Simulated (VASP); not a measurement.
A 71-atom supercell of SiC (4h) holds Si vacancy in charge state +2. It is relaxed twice, with the total moment held at 0 and at 2 μB. Computed with PBE GGA, VASP's PBE PAW potentials (set 64) (plane waves; VASP 6.6.1). Run with PREC = Normal, LREAL = Auto, ISYM = 0, NELECT = 282.0, EDIFF = 1E-5, 400 eV cut-off, 1×1×1 Γ-centred mesh, Gaussian smearing of 0.050 eV, potentials Si C.

The cell is charged, with a uniform compensating background. The supercell is sampled at Γ alone, which is coarse: total energies, pressure and levels can be off, energies of defects by several tenths of an eV.

**Question.** Which spin state lies lower, and by how much?

**Answer.** The state with 0 μB lies lower, by 0.31 eV.

The cell is a supercell with a defect, built from SiC (4h).
